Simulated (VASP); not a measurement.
# Li5Pb3 (I4/mmm) in VASP: a series of runs

Li5Pb3 is run at these levels: PBEsol; tasks: single point.

All numbers are computed with VASP 6.6.1; they aren't measurements. Logs are shortened: lines on timing, memory, paths and dates and some standing lists are left out, and cuts for length are marked.

### Step 1. The cell of the first run

Symmetry: I4/mmm, No. 139, tetragonal system. The conventional cell has a = 6.207 Å, b = 6.207 Å, c = 8.779 Å, α = 90.00°, β = 90.00°, γ = 90.00°. Within 4.1 Å of Li (site symmetry 2/m) lie 6 Li at 3.10 Å and 6 Pb at 3.10 Å. Within 4.1 Å of Li (site symmetry 4/mmm) lie 8 Li at 3.10 Å and 4 Pb at 3.10 Å. Pb (site symmetry mmm) has 10 Li at 3.10 Å and 2 Pb at 3.10 Å within 4.1 Å. Within 4.1 Å of Pb (site symmetry 4/mmm) lie 8 Li at 3.10 Å and 4 Pb at 3.10 Å.

### Step 2. Single point, PBEsol

File INCAR:

```
PREC = Accurate
ENCUT = 750
EDIFF = 1E-6
ISMEAR = 1
SIGMA = 0.1
LREAL = False
LASPH = True
NELM = 120
ALGO = Normal
ISIF = 2
LWAVE = False
LCHARG = True
GGA = PS
LELF = True
LVHAR = True
NBANDS = 38
GGA_COMPAT = False
```

File KPOINTS:

```
Automatic mesh
0
Gamma
  5 5 5
```

File POSCAR:

```
Li5Pb3
1.0
    0.0000000000      4.3892788414      4.3892788414
    4.3892788414      0.0000000000      4.3892788414
    4.3892788414      4.3892788414      0.0000000000
Li Pb
5 3
Direct
    0.0000000000      0.0000000000      0.0000000000
    0.0000000000      0.0000000000      0.5000000000
    0.0000000000      0.5000000000      0.5000000000
    0.5000000000      0.5000000000      0.0000000000
    0.5000000000      0.5000000000      0.5000000000
    0.0000000000      0.5000000000      0.0000000000
    0.5000000000      0.0000000000      0.0000000000
    0.5000000000      0.0000000000      0.5000000000
```

Potentials or basis: VASP PAW PBE potentials, release 64 (Li_sv, Pb_d).

On the command line:

```console
> cat potpaw_PBE.64/Li_sv/POTCAR potpaw_PBE.64/Pb_d/POTCAR > POTCAR
> mpirun -np 1 vasp_std > vasp.out
```

OUTCAR:

```text
PREC = Accurate
   ENCUT = 750
   EDIFF = 1E-6
   ISMEAR = 1
   LREAL = False
   LASPH = True
   NELM = 120
   ISIF = 2
   GGA = PS

 ion  position               nearest neighbor table
   1  0.000  0.000  0.000-   6 3.10   7 3.10   8 3.10   6 3.10   7 3.10   8 3.10
   2  0.000  0.000  0.500-   8 3.10   6 3.10   7 3.10   6 3.10   7 3.10   8 3.10
   3  0.000  0.500  0.500-   6 3.10   6 3.10   8 3.10   8 3.10
   4  0.500  0.500  0.000-   6 3.10   7 3.10   8 3.10   7 3.10   8 3.10   6 3.10
   5  0.500  0.500  0.500-   8 3.10   6 3.10   7 3.10   7 3.10   8 3.10   6 3.10
   6  0.000  0.500  0.000-   1 3.10   3 3.10   4 3.10   2 3.10   3 3.10   5 3.10   1 3.10   2 3.10
                             7 3.10   4 3.10   5 3.10   7 3.10
   7  0.500  0.000  0.000-   1 3.10   4 3.10   8 3.10   2 3.10   5 3.10   8 3.10   4 3.10   5 3.10
                             6 3.10   1 3.10   2 3.10   6 3.10
   8  0.500  0.000  0.500-   2 3.10   5 3.10   7 3.10   1 3.10   4 3.10   7 3.10   3 3.10   4 3.10
                             5 3.10   1 3.10   2 3.10   3 3.10

  LATTYP: Found a face centered cubic cell.
 ALAT       =     8.7785576828

  Lattice vectors:

 A1 = (   0.0000000000,   4.3892788414,   4.3892788414)
 A2 = (   4.3892788414,   0.0000000000,   4.3892788414)
 A3 = (   4.3892788414,   4.3892788414,   0.0000000000)

Analysis of symmetry for initial positions (statically):
=====================================================================
 Subroutine PRICEL returns:
 Original cell was already a primitive cell.

 Routine SETGRP: Setting up the symmetry group for a
 face centered cubic supercell.

 Subroutine GETGRP returns: Found 16 space group operations
 (whereof  4 operations were pure point group operations)
 out of a pool of 48 trial point group operations.

The static configuration has the point symmetry C_2h.
 The point group associated with its full space group is D_4h.

Analysis of symmetry for dynamics (positions and initial velocities):
=====================================================================
 Subroutine PRICEL returns:
 Original cell was already a primitive cell.

 Routine SETGRP: Setting up the symmetry group for a
 face centered cubic supercell.

 Subroutine GETGRP returns: Found 16 space group operations
 (whereof  4 operations were pure point group operations)
 out of a pool of 48 trial point group operations.

The dynamic configuration has the point symmetry C_2h.
 The point group associated with its full space group is D_4h.

 Subroutine INISYM returns: Found 16 space group operations
 (whereof  4 operations are pure point group operations),
 and found     1 'primitive' translations

----------------------------------------------------------------------------------------

                                     Primitive cell

  volume of cell :     169.1257

  direct lattice vectors                    reciprocal lattice vectors
     0.000000000  4.389278841  4.389278841    -0.113913929  0.113913929  0.113913929
     4.389278841  0.000000000  4.389278841     0.113913929 -0.113913929  0.113913929
     4.389278841  4.389278841  0.000000000     0.113913929  0.113913929 -0.113913929

  length of vectors
     6.207377667  6.207377667  6.207377667     0.197304713  0.197304713  0.197304713

  position of ions in fractional coordinates (direct lattice)
     0.000000000  0.000000000  0.000000000
     0.000000000  0.000000000  0.500000000
     0.000000000  0.500000000  0.500000000
     0.500000000  0.500000000  0.000000000
     0.500000000  0.500000000  0.500000000
     0.000000000  0.500000000  0.000000000
     0.500000000  0.000000000  0.000000000
     0.500000000  0.000000000  0.500000000

  ion indices of the primitive-cell ions
   primitive index   ion index
                 1           1
                 2           2
                 3           3
                 4           4
                 5           5
                 6           6
                 7           7
                 8           8

----------------------------------------------------------------------------------------

 KPOINTS: Automatic mesh

Automatic generation of k-mesh.
 Grid dimensions read from file:
 generate k-points for:    5    5    5

 Generating k-lattice:

  Cartesian coordinates                     Fractional coordinates (reciprocal lattice)
    -0.022782786  0.022782786  0.022782786     0.200000000  0.000000000  0.000000000
     0.022782786 -0.022782786  0.022782786     0.000000000  0.200000000  0.000000000
     0.022782786  0.022782786 -0.022782786     0.000000000  0.000000000  0.200000000

  Length of vectors
     0.039460943  0.039460943  0.039460943

  Shift w.r.t. Gamma in fractional coordinates (k-lattice)
     0.000000000  0.000000000  0.000000000

 Subroutine IBZKPT returns following result:
 ===========================================

 Found     18 irreducible k-points:

 Following reciprocal coordinates:
            Coordinates               Weight
  0.000000  0.000000  0.000000      1.000000
  0.200000  0.000000  0.000000      8.000000
  0.400000  0.000000  0.000000      8.000000
  0.200000  0.200000  0.000000      2.000000
  0.000000  0.200000  0.200000      4.000000
  0.400000  0.200000  0.000000      8.000000
[... 10 lines left out ...]
  0.200000 -0.400000  0.400000      8.000000
  0.400000  0.200000 -0.400000      8.000000
   k-points           NKPTS =     18   k-points in BZ     NKDIM =     18   number of bands    NBANDS=     38
   number of dos      NEDOS =    301   number of ions     NIONS =      8
   total plane-waves  NPLWV = 175616
   dimension x,y,z NGX =    56 NGY =   56 NGZ =   56
   dimension x,y,z NGXF=   112 NGYF=  112 NGZF=  112
   ions per type =               5   3
   NGX,Y,Z   is equivalent  to a cutoff of  15.00, 15.00, 15.00 a.u.
   NGXF,Y,Z  is equivalent  to a cutoff of  30.00, 30.00, 30.00 a.u.
 SYSTEM =  unknown system
   PREC   = accura    normal or accurate (medium, high low for compatibility)
   ISTART =      0    job   : 0-new  1-cont  2-samecut
   ICHARG =      2    charge: 1-file 2-atom 10-const
   ISPIN  =      1    spin polarized calculation?
   LNONCOLLINEAR =      F non collinear calculations
   LSORBIT =      F    spin-orbit coupling
   LASPH  =      T    aspherical Exc in radial PAW
   ENCUT  =  750.0 eV  55.12 Ry    7.42 a.u.  13.86 13.86 13.86*2*pi/ulx,y,z
   NELM   =    120;   NELMIN=  2; NELMDL= -5     # of ELM steps
   EDIFF  = 0.1E-05   stopping-criterion for ELM
   LREAL  =      F    real-space projection
   EDIFFG = 0.1E-04   stopping-criterion for IOM
   NSW    =      0    number of steps for IOM
   IBRION =     -1    ionic relax: 0-MD 1-quasi-New 2-CG
   NFREE  =      0    steps in history (QN), initial steepest desc. (CG)
   ISIF   =      2    stress and relaxation
   ISYM   =      2    0-nonsym 1-usesym 2-fastsym
   POTIM  = 0.5000    time-step for ionic-motion
   TEBEG  =    0.0;   TEEND  =   0.0 temperature during run
   PSTRESS=    0.0 pullay stress
   NELECT =      57.0000    total number of electrons
   NUPDOWN=      -1.0000    fix difference up-down
   EMIN   =  10.00;   EMAX   =-10.00  energy-range for DOS
   EFERMI =   0.00;   METHOD = LEGACY
   ISMEAR =     1;   SIGMA  =   0.10  broadening in eV -4-tet -1-fermi 0-gaus
   EFERMI_NEDOS =   21; number of points for ismear=-14 and -15
   IALGO  =     38    algorithm
   IMIX   =      4    mixing-type and parameters
     AMIX     =   0.40;   BMIX     =  1.00
     AMIX_MAG =   1.60;   BMIX_MAG =  1.00
  volume/ion in A,a.u.               =      21.14       142.66
  Fermi-wavevector in a.u.,A,eV,Ry     =   1.139279  2.152924 17.659760  1.297956
  Thomas-Fermi vector in A             =   2.275982
   LORBIT       =      0    0 simple, 1 ext, 2 COOP (PROOUT), +10 PAW based schemes
   GGA     = PS    functional components
   LHFCALC =     F    Hartree Fock is set to
   AEXX    =    0.0000 exact exchange contribution
   IVDW    =     0    specifies the selected vdW correction
   LEPSILON=     F    determine dielectric tensor
   LRPA    =     F    only Hartree local field effects (RPA)
 non-spin polarized calculation
 Methfessel and Paxton  Order N= 1 SIGMA  =   0.10
  energy-cutoff  :      750.00
  volume of cell :      169.13
 maximum number of plane-waves:      7912
   NGX = 27   NGY = 27   NGZ = 27

 number of electron      56.9999991 magnetization

 Free energy of the ion-electron system (eV)
  ---------------------------------------------------
  ext. energy  EPLUGINS =         0.00000000
  ---------------------------------------------------
  free energy    TOTEN  =       -23.72114868 eV

  energy without entropy =      -23.72020481  energy(sigma->0) =      -23.72083406

 E-fermi :   4.2850     XC(G=0):  -9.0464

 val. band max:        4.2749487855   @ k =   0.0000   0.4000   0.4000
 cond. band min:       4.3942596390   @ k =   0.4000   0.4000   0.0000
 fundamental gap:      0.1193108535
 Fermi energy:         4.2850063704

 k-point     1 :       0.0000    0.0000    0.0000
  band No.  band energies     occupation
      1     -41.4846      2.00000
      2     -41.4783      2.00000
      3     -41.4783      2.00000
      4     -41.4730      2.00000
      5     -41.4316      2.00000
      6     -12.8035      2.00000
[... 30 lines left out ...]
     37      10.4707      0.00000
     38      10.4709      0.00000

 k-point     2 :       0.2000    0.0000    0.0000
  band No.  band energies     occupation
      1     -41.4840      2.00000
      2     -41.4789      2.00000
      3     -41.4778      2.00000
      4     -41.4735      2.00000
      5     -41.4317      2.00000
      6     -12.7730      2.00000
[... 30 lines left out ...]
     37       9.2362      0.00000
     38      10.2022      0.00000
[... 613 lines left out ...]
     37       9.7028      0.00000
     38      10.1724      0.00000

 k-point    18 :       0.4000    0.2000   -0.4000
  band No.  band energies     occupation
      1     -41.4815      2.00000
      2     -41.4800      2.00000
      3     -41.4771      2.00000
      4     -41.4753      2.00000
      5     -41.4319      2.00000
      6     -12.6777      2.00000
[... 30 lines left out ...]
     37       9.7942      0.00000
     38      10.2559      0.00000

------------------------ aborting loop because EDIFF is reached ----------------------------------------

  FORCE on cell =-STRESS in cart. coord.  units (eV):
  Direction    XX          YY          ZZ          XY          YZ          ZX
  --------------------------------------------------------------------------------------
  -------------------------------------------------------------------------------------
  Total        1.0473529      1.0473529     -2.2343055      0.0000000      0.0000000      0.0000000
  in kB        9.9218835      9.9218835    -21.1662357      0.0000000      0.0000000      0.0000000
  external PRESSURE =      -0.4408229 kB  Pullay stress =       0.0000000 kB

 VOLUME and BASIS-vectors are now :
 -----------------------------------------------------------------------------
  energy-cutoff  :      750.00
  volume of cell :      169.13
      direct lattice vectors                 reciprocal lattice vectors
     0.000000000  4.389278841  4.389278841    -0.113913929  0.113913929  0.113913929
     4.389278841  0.000000000  4.389278841     0.113913929 -0.113913929  0.113913929
     4.389278841  4.389278841  0.000000000     0.113913929  0.113913929 -0.113913929

 POSITION                                       TOTAL-FORCE (eV/Angst)
 -----------------------------------------------------------------------------------
      0.00000      0.00000      0.00000        -0.000000     -0.000000     -0.000000
      2.19464      2.19464      0.00000         0.000000      0.000000      0.000000
      4.38928      2.19464      2.19464         0.000000      0.000000      0.000000
      2.19464      2.19464      4.38928        -0.000000     -0.000000      0.000000
      4.38928      4.38928      4.38928         0.000000      0.000000      0.000000
      2.19464      0.00000      2.19464        -0.000000     -0.000000      0.000000
      0.00000      2.19464      2.19464         0.000000      0.000000      0.000000
      2.19464      4.38928      2.19464         0.000000      0.000000      0.000000
 -----------------------------------------------------------------------------------
    total drift:                                0.000000      0.000000      0.000000

  FREE ENERGIE OF THE ION-ELECTRON SYSTEM (eV)
  ---------------------------------------------------
  free  energy   TOTEN  =       -23.7211486828 eV

  energy  without entropy=      -23.7202048098  energy(sigma->0) =      -23.72083406
```

It took 2.9 min on 1 thread of Intel Xeon 6975P-C (Granite Rapids), shared host; peak memory 0.5 GiB.

Results:

```
Free energy            : -23.7211 eV
Pressure               : 0.0 GPa
Band gap on the k mesh : zero (an odd number of electrons rules out a gap without spin polarisation)
```

Stress tensor (GPa, compression positive):
```
 0.99  0.00  0.00
 0.00  0.99  0.00
 0.00  0.00 -2.12
```

Caveat: the PAW data sets were made with another functional, which shifts forces and pressure a little; spin-orbit coupling is left out, which moves the levels of the heavy elements.

(Part 1 of 2 ends here.)

The gap in the log of VASP goes by the Fermi energy; the results here count the filled bands.